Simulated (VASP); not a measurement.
# CsKF2 (P-4m2) in VASP: further runs

Runs on CsKF2. Level: PBE. Tasks: single point.

Program: VASP 6.6.1. These are calculated values, not measurements. Logs are shortened: lines on timing, memory, paths and dates and some standing lists are left out, and cuts for length are marked.

## (1) The crystal as given

Symmetry: P-4m2, No. 115, tetragonal system. The conventional cell has a = 4.968 Å, b = 4.968 Å, c = 4.288 Å, α = 90.00°, β = 90.00°, γ = 90.00°. K (site symmetry -4m2) has 4 F at 2.58 Å as nearest neighbours. Cs (site symmetry -4m2) is surrounded by 4 F at 2.88 Å. F (site symmetry 2mm) is surrounded by 2 K at 2.58 Å and 2 Cs at 2.88 Å.

The cell was built by a generator and needn't be a form met in nature.

## (2) Single point, PBE

File INCAR:

```
  ALGO = Normal
  EDIFF = 1E-6
  ENCUT = 520
  GGA = PE
  ISIF = 2
  ISMEAR = 0
  LASPH = True
  LCHARG = False
  LREAL = False
  LWAVE = False
  NBANDS = 24
  NELM = 80
  PREC = Accurate
  SIGMA = 0.01
```

File KPOINTS:

```
k-points
0
Gamma
  6 6 4
```

File POSCAR:

```
CsKF2
1.0
    4.9676095850      0.0000000000      0.0000000000
    0.0000000000      4.9676095850      0.0000000000
    0.0000000000      0.0000000000      4.2882024529
K Cs F
1 1 2
Direct
    0.0000000000      0.0000000000      0.0000000000
    0.5000000000      0.5000000000      0.5000000000
    0.0000000000      0.5000000000      0.1598544378
    0.5000000000      0.0000000000      0.8401455622
```

Potentials or basis: VASP PAW PBE potentials, release 64 (K_sv, Cs_sv, F).

On the command line:

```sh
> cat potpaw_PBE.64/K_sv/POTCAR potpaw_PBE.64/Cs_sv/POTCAR potpaw_PBE.64/F/POTCAR > POTCAR
> mpirun -np 1 vasp_std > vasp.out
```

OUTCAR:

```text
EDIFF = 1E-6
   ENCUT = 520
   GGA = PE
   ISIF = 2
   ISMEAR = 0
   LASPH = True
   LREAL = False
   NELM = 80
   PREC = Accurate

 ion  position               nearest neighbor table
   1  0.000  0.000  0.000-   3 2.58   4 2.58   3 2.58   4 2.58
   2  0.500  0.500  0.500-
   3  0.000  0.500  0.160-   1 2.58   1 2.58
   4  0.500  0.000  0.840-   1 2.58   1 2.58

  LATTYP: Found a simple tetragonal cell.
 ALAT       =     4.9676095850
 C/A-ratio  =     0.8632325829

  Lattice vectors:

 A1 = (   4.9676095850,   0.0000000000,   0.0000000000)
 A2 = (   0.0000000000,   4.9676095850,   0.0000000000)
 A3 = (   0.0000000000,   0.0000000000,   4.2882024529)

Analysis of symmetry for initial positions (statically):
=====================================================================
 Subroutine PRICEL returns:
 Original cell was already a primitive cell.

 Routine SETGRP: Setting up the symmetry group for a
 simple tetragonal supercell.

 Subroutine GETGRP returns: Found  8 space group operations
 (whereof  8 operations were pure point group operations)
 out of a pool of 16 trial point group operations.

The static configuration has the point symmetry D_2d.

Analysis of symmetry for dynamics (positions and initial velocities):
=====================================================================
 Subroutine PRICEL returns:
 Original cell was already a primitive cell.

 Routine SETGRP: Setting up the symmetry group for a
 simple tetragonal supercell.

 Subroutine GETGRP returns: Found  8 space group operations
 (whereof  8 operations were pure point group operations)
 out of a pool of 16 trial point group operations.

The dynamic configuration has the point symmetry D_2d.

 Subroutine INISYM returns: Found  8 space group operations
 (whereof  8 operations are pure point group operations),
 and found     1 'primitive' translations

----------------------------------------------------------------------------------------

                                     Primitive cell

  volume of cell :     105.8206

  direct lattice vectors                    reciprocal lattice vectors
     4.967609585  0.000000000  0.000000000     0.201304064  0.000000000  0.000000000
     0.000000000  4.967609585  0.000000000     0.000000000  0.201304064  0.000000000
     0.000000000  0.000000000  4.288202453     0.000000000  0.000000000  0.233197945

  length of vectors
     4.967609585  4.967609585  4.288202453     0.201304064  0.201304064  0.233197945

  position of ions in fractional coordinates (direct lattice)
     0.000000000  0.000000000  0.000000000
     0.500000000  0.500000000  0.500000000
     0.000000000  0.500000000  0.159854438
     0.500000000  0.000000000  0.840145562

  ion indices of the primitive-cell ions
   primitive index   ion index
                 1           1
                 2           2
                 3           3
                 4           4

----------------------------------------------------------------------------------------

 KPOINTS: k-points

Automatic generation of k-mesh.
 Grid dimensions read from file:
 generate k-points for:    6    6    4

 Generating k-lattice:

  Cartesian coordinates                     Fractional coordinates (reciprocal lattice)
     0.033550677  0.000000000  0.000000000     0.166666667  0.000000000  0.000000000
     0.000000000  0.033550677  0.000000000     0.000000000  0.166666667  0.000000000
     0.000000000  0.000000000  0.058299486     0.000000000  0.000000000  0.250000000

  Length of vectors
     0.033550677  0.033550677  0.058299486

  Shift w.r.t. Gamma in fractional coordinates (k-lattice)
     0.000000000  0.000000000  0.000000000

 Subroutine IBZKPT returns following result:
 ===========================================

 Found     30 irreducible k-points:

 Following reciprocal coordinates:
            Coordinates               Weight
  0.000000  0.000000  0.000000      1.000000
  0.166667  0.000000  0.000000      4.000000
  0.333333  0.000000  0.000000      4.000000
  0.500000  0.000000  0.000000      2.000000
  0.166667  0.166667  0.000000      4.000000
  0.333333  0.166667  0.000000      8.000000
[... 16 lines left out ...]
  0.333333  0.000000  0.500000      4.000000
  0.500000  0.000000  0.500000      2.000000
 [... further k-points ...]
   k-points           NKPTS =     30   k-points in BZ     NKDIM =     30   number of bands    NBANDS=     24
   number of dos      NEDOS =    301   number of ions     NIONS =      4
   total plane-waves  NPLWV =  51200
   dimension x,y,z NGX =    40 NGY =   40 NGZ =   32
   dimension x,y,z NGXF=    80 NGYF=   80 NGZF=   64
   ions per type =               1   1   2
   NGX,Y,Z   is equivalent  to a cutoff of  13.39, 13.39, 12.41 a.u.
   NGXF,Y,Z  is equivalent  to a cutoff of  26.77, 26.77, 24.81 a.u.
 SYSTEM =  unknown system
   PREC   = accura    normal or accurate (medium, high low for compatibility)
   ISTART =      0    job   : 0-new  1-cont  2-samecut
   ICHARG =      2    charge: 1-file 2-atom 10-const
   ISPIN  =      1    spin polarized calculation?
   LNONCOLLINEAR =      F non collinear calculations
   LSORBIT =      F    spin-orbit coupling
   LASPH  =      T    aspherical Exc in radial PAW
   ENCUT  =  520.0 eV  38.22 Ry    6.18 a.u.   9.24  9.24  7.97*2*pi/ulx,y,z
   NELM   =     80;   NELMIN=  2; NELMDL= -5     # of ELM steps
   EDIFF  = 0.1E-05   stopping-criterion for ELM
   LREAL  =      F    real-space projection
   EDIFFG = 0.1E-04   stopping-criterion for IOM
   NSW    =      0    number of steps for IOM
   IBRION =     -1    ionic relax: 0-MD 1-quasi-New 2-CG
   NFREE  =      0    steps in history (QN), initial steepest desc. (CG)
   ISIF   =      2    stress and relaxation
   ISYM   =      2    0-nonsym 1-usesym 2-fastsym
   POTIM  = 0.5000    time-step for ionic-motion
   TEBEG  =    0.0;   TEEND  =   0.0 temperature during run
   PSTRESS=    0.0 pullay stress
   NELECT =      32.0000    total number of electrons
   NUPDOWN=      -1.0000    fix difference up-down
   EMIN   =  10.00;   EMAX   =-10.00  energy-range for DOS
   EFERMI =   0.00;   METHOD = LEGACY
   ISMEAR =     0;   SIGMA  =   0.01  broadening in eV -4-tet -1-fermi 0-gaus
   EFERMI_NEDOS =   21; number of points for ismear=-14 and -15
   IALGO  =     38    algorithm
   IMIX   =      4    mixing-type and parameters
     AMIX     =   0.40;   BMIX     =  1.00
     AMIX_MAG =   1.60;   BMIX_MAG =  1.00
  volume/ion in A,a.u.               =      26.46       178.53
  Fermi-wavevector in a.u.,A,eV,Ry     =   1.098841  2.076508 16.428368  1.207451
  Thomas-Fermi vector in A             =   2.235225
   LORBIT       =      0    0 simple, 1 ext, 2 COOP (PROOUT), +10 PAW based schemes
   GGA     = PE    functional components
   LHFCALC =     F    Hartree Fock is set to
   AEXX    =    0.0000 exact exchange contribution
   IVDW    =     0    specifies the selected vdW correction
   LEPSILON=     F    determine dielectric tensor
   LRPA    =     F    only Hartree local field effects (RPA)
 non-spin polarized calculation
 Gauss-broadening in eV      SIGMA  =   0.01
  energy-cutoff  :      520.00
  volume of cell :      105.82
 maximum number of plane-waves:      2872
 NGX is ok and might be reduce to    40
   NGX = 19   NGY = 19   NGZ = 15

 number of electron      31.9999994 magnetization

 Free energy of the ion-electron system (eV)
  ---------------------------------------------------
  ext. energy  EPLUGINS =         0.00000000
  ---------------------------------------------------
  free energy    TOTEN  =       -15.93308440 eV

  energy without entropy =      -15.93308440  energy(sigma->0) =      -15.93308440

 E-fermi :  -2.2498     XC(G=0):  -7.6997

 val. band max:       -2.3912898474   @ k =   0.0000   0.0000   0.0000
 cond. band min:       2.5537414544   @ k =   0.0000   0.0000   0.0000
 fundamental gap:      4.9450313018
 Fermi energy:        -2.2498346316

 k-point     1 :       0.0000    0.0000    0.0000
  band No.  band energies     occupation
      1     -29.1021      2.00000
      2     -21.3434      2.00000
      3     -21.1082      2.00000
      4     -20.3266      2.00000
      5     -12.7233      2.00000
      6     -12.6028      2.00000
[... 16 lines left out ...]
     23       8.0801      0.00000
     24       9.2934      0.00000

 k-point     2 :       0.1667    0.0000    0.0000
  band No.  band energies     occupation
      1     -29.1009      2.00000
      2     -21.3269      2.00000
      3     -21.1132      2.00000
      4     -20.3533      2.00000
      5     -12.7295      2.00000
      6     -12.6008      2.00000
[... 16 lines left out ...]
     23       8.0605      0.00000
     24       8.7332      0.00000

 k-point     3 :       0.3333    0.0000    0.0000
  band No.  band energies     occupation
      1     -29.0984      2.00000
      2     -21.2953      2.00000
      3     -21.1165      2.00000
      4     -20.4108      2.00000
      5     -12.7343      2.00000
      6     -12.5966      2.00000
[... 16 lines left out ...]
     23       8.1060      0.00000
     24       8.5593      0.00000

 k-point     4 :       0.5000    0.0000    0.0000
  band No.  band energies     occupation
      1     -29.0972      2.00000
      2     -21.2820      2.00000
      3     -21.1129      2.00000
      4     -20.4424      2.00000
      5     -12.7352      2.00000
      6     -12.5945      2.00000
[... 16 lines left out ...]
     23       8.4297      0.00000
     24       8.5405      0.00000

 k-point     5 :       0.1667    0.1667    0.0000
  band No.  band energies     occupation
      1     -29.0997      2.00000
      2     -21.3075      2.00000
      3     -21.1195      2.00000
      4     -20.3811      2.00000
      5     -12.7353      2.00000
      6     -12.5614      2.00000
[... 451 lines left out ...]
 k-point    22 :       0.1667    0.0000    0.5000
  band No.  band energies     occupation
      1     -29.0958      2.00000
      2     -21.2642      2.00000
      3     -21.1092      2.00000
      4     -20.3818      2.00000
      5     -12.8185      2.00000
      6     -12.5862      2.00000
[... 16 lines left out ...]
     23       8.1427      0.00000
     24       8.5889      0.00000

 k-point    23 :       0.3333    0.0000    0.5000
  band No.  band energies     occupation
      1     -29.0935      2.00000
      2     -21.2415      2.00000
      3     -21.1113      2.00000
      4     -20.4259      2.00000
      5     -12.8276      2.00000
      6     -12.5839      2.00000
[... 16 lines left out ...]
     23       8.8276      0.00000
     24       9.7251      0.00000

 k-point    24 :       0.5000    0.0000    0.5000
  band No.  band energies     occupation
      1     -29.0923      2.00000
      2     -21.2335      2.00000
      3     -21.1070      2.00000
      4     -20.4497      2.00000
      5     -12.8308      2.00000
      6     -12.5827      2.00000
[... 16 lines left out ...]
     23       9.2194      0.00000
     24       9.6875      0.00000

 [... further k-points ...]

------------------------ aborting loop because EDIFF is reached ----------------------------------------

  FORCE on cell =-STRESS in cart. coord.  units (eV):
  Direction    XX          YY          ZZ          XY          YZ          ZX
  --------------------------------------------------------------------------------------
  -------------------------------------------------------------------------------------
  Total        0.3740220      0.3740220      0.2853667      0.0000000      0.0000000      0.0000000
  in kB        5.6628819      5.6628819      4.3205962      0.0000000      0.0000000      0.0000000
  external PRESSURE =       5.2154533 kB  Pullay stress =       0.0000000 kB

 VOLUME and BASIS-vectors are now :
 -----------------------------------------------------------------------------
  energy-cutoff  :      520.00
  volume of cell :      105.82
      direct lattice vectors                 reciprocal lattice vectors
     4.967609585  0.000000000  0.000000000     0.201304064  0.000000000  0.000000000
     0.000000000  4.967609585  0.000000000     0.000000000  0.201304064  0.000000000
     0.000000000  0.000000000  4.288202453     0.000000000  0.000000000  0.233197945

 POSITION                                       TOTAL-FORCE (eV/Angst)
 -----------------------------------------------------------------------------------
      0.00000      0.00000      0.00000         0.000000     -0.000000      0.000000
      2.48380      2.48380      2.14410         0.000000      0.000000      0.000000
      0.00000      2.48380      0.68549         0.000000     -0.000000     -0.002306
      2.48380      0.00000      3.60271        -0.000000     -0.000000      0.002306
 -----------------------------------------------------------------------------------
    total drift:                                0.000000      0.000000     -0.000000

  FREE ENERGIE OF THE ION-ELECTRON SYSTEM (eV)
  ---------------------------------------------------
  free  energy   TOTEN  =       -15.9330843978 eV

  energy  without entropy=      -15.9330843978  energy(sigma->0) =      -15.93308440
```

It used 50 s of CPU time on 1 thread of AMD EPYC 7R13 Processor (Zen 3), with other jobs on the host, which was overloaded at the time.

Results:

```
Free energy            : -15.9331 eV
Pressure               : 0.5 GPa
Band gap on the k mesh : 4.95 eV, direct
```

Forces in eV/Å, atoms in the order of the input:
```
K    0.000  0.000  0.000
Cs   0.000  0.000  0.000
F    0.000  0.000 -0.002
F    0.000  0.000  0.002
```

Caveat: spin-orbit coupling is left out, which moves the levels of the heavy elements. A k mesh can miss the band edges.

## (3) Single point, PBE

This run uses another cell than the first one, of 29.26 Å³/atom, 1.106 times its volume.

File INCAR:

```
SYSTEM = CsKF2
PREC     = Accurate       ! precision mode
ENCUT    = 520            ! plane-wave cutoff, eV
EDIFF    = 1E-6           ! SCF threshold, eV
ISMEAR   = 0              ! smearing method
SIGMA    = 0.01           ! smearing width, eV
LREAL    = .FALSE.        ! projectors in reciprocal space
LASPH    = .TRUE.         ! aspherical terms in the spheres
NELM     = 100            ! most SCF steps
ALGO     = Normal         ! electronic algorithm
ISIF     = 2              ! what is computed and relaxed
LWAVE    = .FALSE.        ! write WAVECAR
LCHARG   = .FALSE.        ! write CHGCAR
GGA      = PE             ! functional
NBANDS   = 24             ! bands
```

File KPOINTS:

```
regular mesh
0
G
  6 6 4
  0 0 0
```

File POSCAR:

```
CsKF2
1.0
    4.3565245966      0.0000000000      0.0000000000
    0.0000000000      4.3565245966      0.0000000000
    0.0000000000      0.0000000000      6.1659327089
K Cs F
1 1 2
Direct
    0.0000000000      0.0000000000      0.0000000000
    0.5000000000      0.5000000000      0.5000000000
    0.0000000000      0.5000000000      0.2164447432
    0.5000000000      0.0000000000      0.7835552568
```

Potentials or basis: VASP PAW PBE potentials, release 64 (K_sv, Cs_sv, F).

On the command line:

```sh
> cat potpaw_PBE.64/K_sv/POTCAR potpaw_PBE.64/Cs_sv/POTCAR potpaw_PBE.64/F/POTCAR > POTCAR
> mpirun -np 1 vasp_std > vasp.out
```

It used 55 s of CPU time on 1 thread of AMD EPYC 7R13 Processor (Zen 3), with other jobs on the host, which was overloaded at the time.

Results (log left out):

```
Free energy            : -15.9090 eV
Pressure               : 1.3 GPa
Band gap on the k mesh : 4.64 eV, indirect (least direct gap 4.92 eV)
```

Levels at points of the mesh, in eV from the valence-band top:
| k point | band 14 | band 15 | band 16 | band 17 | band 18 | band 19 |
| --- | --- | --- | --- | --- | --- | --- |
| (0.00, 0.00, 0.00) | -0.59 | -0.28 | -0.28 | 4.64 | 6.88 | 7.04 |
| (0.50, 0.00, 0.00) | -0.42 | -0.35 | -0.34 | 6.64 | 7.04 | 8.04 |
| (0.50, 0.50, 0.00) | -0.29 | -0.29 | 0.00 | 6.18 | 7.40 | 7.40 |
| (0.00, 0.00, 0.50) | -0.57 | -0.36 | -0.36 | 5.63 | 6.47 | 7.89 |
| (0.50, 0.00, 0.50) | -0.43 | -0.38 | -0.28 | 6.83 | 7.01 | 8.34 |
| (0.50, 0.50, 0.50) | -0.27 | -0.27 | -0.15 | 6.34 | 7.30 | 7.30 |

Caveat: spin-orbit coupling is left out, which moves the levels of the heavy elements.
